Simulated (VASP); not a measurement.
All values below come from PBE GGA, VASP's PBE PAW potentials (set 64) (plane waves; VASP).

The input files of a VASP run:

### INCAR
```
# general
SYSTEM          =Si
PREC            =Accurate
ENCUT           =400
LREAL           =.FALSE.
LASPH           =.TRUE.

# electronic loop
EDIFF           =1E-7
NELM            =100
ALGO            =Normal

# smearing
ISMEAR          =0
SIGMA           =0.05

# functional
GGA             =PE

# ions
IBRION          =6
NSW             =1
ISIF            =2
POTIM           =0.015
NFREE           =2

# output
LWAVE           =.FALSE.
LCHARG          =.FALSE.

# other
LPHON_DISPERSION=.TRUE.
```

### KPOINTS
```
Automatic mesh
0
gamma
  2 2 2
0 0 0
```

POSCAR:
```
Si
1.0
  0.0000000000   8.3105629338   8.3105629338
  8.3105629338   0.0000000000   8.3105629338
  8.3105629338   8.3105629338   0.0000000000
Si
54
direct
  0.0000000000   0.0000000000   0.0000000000
  0.0000000000   0.0000000000   0.3333333333
  0.0000000000   0.0000000000   0.6666666667
  0.0000000000   0.3333333333   0.0000000000
  0.0000000000   0.3333333333   0.3333333333
  0.0000000000   0.3333333333   0.6666666667
  0.0000000000   0.6666666667   0.0000000000
  0.0000000000   0.6666666667   0.3333333333
  0.0000000000   0.6666666667   0.6666666667
  0.3333333333   0.0000000000   0.0000000000
  0.3333333333   0.0000000000   0.3333333333
  0.3333333333   0.0000000000   0.6666666667
  0.3333333333   0.3333333333   0.0000000000
  0.3333333333   0.3333333333   0.3333333333
  0.3333333333   0.3333333333   0.6666666667
  0.3333333333   0.6666666667   0.0000000000
  0.3333333333   0.6666666667   0.3333333333
  0.3333333333   0.6666666667   0.6666666667
  0.6666666667   0.0000000000   0.0000000000
  0.6666666667   0.0000000000   0.3333333333
  0.6666666667   0.0000000000   0.6666666667
  0.6666666667   0.3333333333   0.0000000000
  0.6666666667   0.3333333333   0.3333333333
  0.6666666667   0.3333333333   0.6666666667
  0.6666666667   0.6666666667   0.0000000000
  0.6666666667   0.6666666667   0.3333333333
  0.6666666667   0.6666666667   0.6666666667
  0.0833333333   0.0833333333   0.0833333333
  0.0833333333   0.0833333333   0.4166666667
  0.0833333333   0.0833333333   0.7500000000
  0.0833333333   0.4166666667   0.0833333333
  0.0833333333   0.4166666667   0.4166666667
  0.0833333333   0.4166666667   0.7500000000
  0.0833333333   0.7500000000   0.0833333333
  0.0833333333   0.7500000000   0.4166666667
  0.0833333333   0.7500000000   0.7500000000
  0.4166666667   0.0833333333   0.0833333333
  0.4166666667   0.0833333333   0.4166666667
  0.4166666667   0.0833333333   0.7500000000
  0.4166666667   0.4166666667   0.0833333333
  0.4166666667   0.4166666667   0.4166666667
  0.4166666667   0.4166666667   0.7500000000
  0.4166666667   0.7500000000   0.0833333333
  0.4166666667   0.7500000000   0.4166666667
  0.4166666667   0.7500000000   0.7500000000
  0.7500000000   0.0833333333   0.0833333333
  0.7500000000   0.0833333333   0.4166666667
  0.7500000000   0.0833333333   0.7500000000
  0.7500000000   0.4166666667   0.0833333333
  0.7500000000   0.4166666667   0.4166666667
  0.7500000000   0.4166666667   0.7500000000
  0.7500000000   0.7500000000   0.0833333333
  0.7500000000   0.7500000000   0.4166666667
  0.7500000000   0.7500000000   0.7500000000
```

QPOINTS:
```
k-points along high-symmetry lines
13
Line-mode
Cartesian
  0.000000   0.000000   0.000000 ! GAMMA
  0.000000   0.180493   0.000000 ! X

  0.000000   0.180493   0.000000 ! X
  0.045123   0.180493   0.045123 ! U

  0.135370   0.135370   0.000000 ! K
  0.000000   0.000000   0.000000 ! GAMMA

  0.000000   0.000000   0.000000 ! GAMMA
  0.090247   0.090247   0.090247 ! L

  0.090247   0.090247   0.090247 ! L
  0.090247   0.180493   0.000000 ! W

  0.090247   0.180493   0.000000 ! W
  0.000000   0.180493   0.000000 ! X
```

POTCAR, in this order: Si (PBE.64 set). Program: vasp_std.

The resulting files:

File OSZICAR:
```
       N       E                     dE             d eps       ncg     rms          rms(c)
DAV:   1     0.484796757864E+03    0.48480E+03   -0.69769E+04   816   0.106E+03
DAV:   2    -0.240390234600E+03   -0.72519E+03   -0.69050E+03   976   0.169E+02
DAV:   3    -0.294549803776E+03   -0.54160E+02   -0.53374E+02  1008   0.407E+01
DAV:   4    -0.295893230446E+03   -0.13434E+01   -0.13351E+01  1000   0.788E+00
DAV:   5    -0.295933895587E+03   -0.40665E-01   -0.40531E-01   976   0.131E+00    0.235E+01
DAV:   6    -0.293154275347E+03    0.27796E+01   -0.15154E+00   944   0.214E+00    0.144E+01
DAV:   7    -0.291829383043E+03    0.13249E+01   -0.33630E+00   920   0.330E+00    0.810E-01
DAV:   8    -0.291860909113E+03   -0.31526E-01   -0.17669E-01   928   0.842E-01    0.339E-01
DAV:   9    -0.291866573498E+03   -0.56644E-02   -0.91968E-03   960   0.215E-01    0.284E-01
DAV:  10    -0.291868620923E+03   -0.20474E-02   -0.48555E-03   888   0.145E-01    0.154E-01
DAV:  11    -0.291868664517E+03   -0.43594E-04   -0.19432E-04   976   0.296E-02    0.927E-03
DAV:  12    -0.291868683400E+03   -0.18883E-04   -0.22687E-05   944   0.106E-02    0.117E-02
DAV:  13    -0.291868675968E+03    0.74323E-05   -0.42647E-06   944   0.364E-03    0.174E-03
DAV:  14    -0.291868675833E+03    0.13482E-06   -0.78458E-08   664   0.599E-04    0.133E-03
DAV:  15    -0.291868675949E+03   -0.11607E-06   -0.10550E-08   552   0.277E-04    0.478E-04
DAV:  16    -0.291868675866E+03    0.82353E-07   -0.27548E-09   528   0.135E-04
   1 F= -.29186868E+03 E0= -.29186868E+03  d E =-.776493E-15
 Found     1 degrees of freedom:
       N       E                     dE             d eps       ncg     rms          rms(c)
DAV:   1    -0.291867097961E+03    0.15780E-02   -0.53073E-02  1448   0.425E-01    0.105E-01
DAV:   2    -0.291867359872E+03   -0.26191E-03   -0.29139E-03  1672   0.105E-01    0.384E-02
DAV:   3    -0.291867341490E+03    0.18382E-04   -0.91301E-05  1600   0.212E-02    0.219E-02
DAV:   4    -0.291867339473E+03    0.20166E-05   -0.35956E-05  1608   0.113E-02    0.667E-03
DAV:   5    -0.291867339943E+03   -0.47037E-06   -0.52640E-06  1640   0.463E-03    0.477E-03
DAV:   6    -0.291867340018E+03   -0.74946E-07   -0.41814E-07  1584   0.135E-03
   2 F= -.29186734E+03 E0= -.29186734E+03  d E =-.113021E-14
       N       E                     dE             d eps       ncg     rms          rms(c)
DAV:   1    -0.291866597399E+03    0.74254E-03   -0.17278E-01  1408   0.710E-01    0.194E-01
DAV:   2    -0.291867404536E+03   -0.80714E-03   -0.94297E-03  1672   0.188E-01    0.750E-02
DAV:   3    -0.291867339330E+03    0.65206E-04   -0.35780E-04  1616   0.409E-02    0.398E-02
DAV:   4    -0.291867338608E+03    0.72232E-06   -0.11555E-04  1608   0.203E-02    0.138E-02
DAV:   5    -0.291867339919E+03   -0.13117E-05   -0.12104E-05  1648   0.738E-03    0.814E-03
DAV:   6    -0.291867340042E+03   -0.12275E-06   -0.13560E-06  1672   0.233E-03    0.373E-03
DAV:   7    -0.291867339984E+03    0.57724E-07   -0.22498E-07  1280   0.961E-04
   3 F= -.29186734E+03 E0= -.29186734E+03  d E =-.733446E-15
```

File OUTCAR:
```
------------------------ aborting loop because EDIFF is reached ----------------------------------------
  FORCE on cell =-STRESS in cart. coord.  units (eV):
  Direction    XX          YY          ZZ          XY          YZ          ZX
  --------------------------------------------------------------------------------------
  Total      -22.6573266    -22.6539078    -22.6539078      0.0000000     -0.1105775      0.0000000
  in kB      -31.6226254    -31.6178539    -31.6178539      0.0000000     -0.1543320      0.0000000
  external PRESSURE =     -31.6194444 kB  Pullay stress =       0.0000000 kB
  volume of cell :     1147.95
      direct lattice vectors                 reciprocal lattice vectors
     0.000000000  8.310562934  8.310562934    -0.060164396  0.060164396  0.060164396
     8.310562934  0.000000000  8.310562934     0.060164396 -0.060164396  0.060164396
     8.310562934  8.310562934  0.000000000     0.060164396  0.060164396 -0.060164396
 POSITION                                       TOTAL-FORCE (eV/Angst)
 -----------------------------------------------------------------------------------
     -0.01500      0.00000      0.00000         0.178474     -0.000000     -0.000000
      2.77019      2.77019      0.00000        -0.002477     -0.003063     -0.001042
      5.54038      5.54038      0.00000        -0.002517     -0.003098      0.001065
      2.77019      0.00000      2.77019        -0.002477     -0.001042     -0.003063
      5.54038      2.77019      2.77019        -0.000472     -0.000674     -0.000674
      8.31056      5.54038      2.77019         0.007708      0.001066     -0.001066
      5.54038      0.00000      5.54038        -0.002517      0.001065     -0.003098
      8.31056      2.77019      5.54038         0.007708     -0.001066      0.001066
     11.08075      5.54038      5.54038        -0.000469     -0.000683     -0.000683
      0.00000      2.77019      2.77019         0.007670      0.001046      0.001046
      2.77019      5.54038      2.77019        -0.000467     -0.000675      0.000675
      5.54038      8.31056      2.77019        -0.002517     -0.001065      0.003098
      2.77019      2.77019      5.54038        -0.000467      0.000675     -0.000675
      5.54038      5.54038      5.54038        -0.000472      0.000674      0.000674
      8.31056      8.31056      5.54038        -0.000561     -0.000002      0.000002
      5.54038      2.77019      8.31056        -0.002517      0.003098     -0.001065
      8.31056      5.54038      8.31056        -0.000561      0.000002     -0.000002
     11.08075      8.31056      8.31056        -0.000459     -0.000000     -0.000000
      0.00000      5.54038      5.54038         0.007670     -0.001046     -0.001046
      2.77019      8.31056      5.54038        -0.002477      0.001042      0.003063
      5.54038     11.08075      5.54038        -0.000474     -0.000670      0.000670
      2.77019      5.54038      8.31056        -0.002477      0.003063      0.001042
      5.54038      8.31056      8.31056        -0.000455     -0.000000     -0.000000
      8.31056     11.08075      8.31056        -0.000561     -0.000002      0.000002
      5.54038      5.54038     11.08075        -0.000474      0.000670     -0.000670
      8.31056      8.31056     11.08075        -0.000561      0.000002     -0.000002
     11.08075     11.08075     11.08075        -0.000469      0.000683      0.000683
      1.38509      1.38509      1.38509        -0.044350     -0.026118     -0.026118
      4.15528      4.15528      1.38509        -0.000372      0.000078     -0.000006
      6.92547      6.92547      1.38509        -0.045003     -0.027244      0.027244
      4.15528      1.38509      4.15528        -0.000372     -0.000006      0.000078
      6.92547      4.15528      4.15528        -0.005075     -0.000000     -0.000000
      9.69566      6.92547      4.15528         0.000682      0.000980      0.000596
      6.92547      1.38509      6.92547        -0.045003      0.027244     -0.027244
      9.69566      4.15528      6.92547         0.000682      0.000596      0.000980
     12.46584      6.92547      6.92547         0.000050      0.000609      0.000609
      1.38509      4.15528      4.15528        -0.005025     -0.000000     -0.000000
      4.15528      6.92547      4.15528        -0.000372      0.000006     -0.000078
      6.92547      9.69566      4.15528         0.000698      0.000961     -0.000612
      4.15528      4.15528      6.92547        -0.000372     -0.000078      0.000006
      6.92547      6.92547      6.92547         0.000451      0.000069      0.000069
      9.69566      9.69566      6.92547         0.000452      0.000070     -0.000070
      6.92547      4.15528      9.69566         0.000698     -0.000612      0.000961
      9.69566      6.92547      9.69566         0.000452     -0.000070      0.000070
     12.46584      9.69566      9.69566         0.000050     -0.000609     -0.000609
      1.38509      6.92547      6.92547        -0.044350      0.026118      0.026118
      4.15528      9.69566      6.92547         0.000040      0.000601     -0.000601
      6.92547     12.46584      6.92547         0.000698      0.000612     -0.000961
      4.15528      6.92547      9.69566         0.000040     -0.000601      0.000601
      6.92547      9.69566      9.69566         0.000451     -0.000069     -0.000069
      9.69566     12.46584      9.69566         0.000682     -0.000596     -0.000980
      6.92547      6.92547     12.46584         0.000698     -0.000961      0.000612
      9.69566      9.69566     12.46584         0.000682     -0.000980     -0.000596
     12.46584     12.46584     12.46584         0.000458     -0.000000     -0.000000
 -----------------------------------------------------------------------------------
    total drift:                                0.000007     -0.000000     -0.000000
  FREE ENERGIE OF THE ION-ELECTRON SYSTEM (eV)
  ---------------------------------------------------
  free  energy   TOTEN  =      -291.8673399843 eV

  energy  without entropy=     -291.8673399843  energy(sigma->0) =     -291.86733998
```
(Selected blocks of OUTCAR.)

The cell is a 3×3×3 supercell of Si (diamond), held at an expanded volume as one point of a series of phonons against volume; hence the negative pressure.
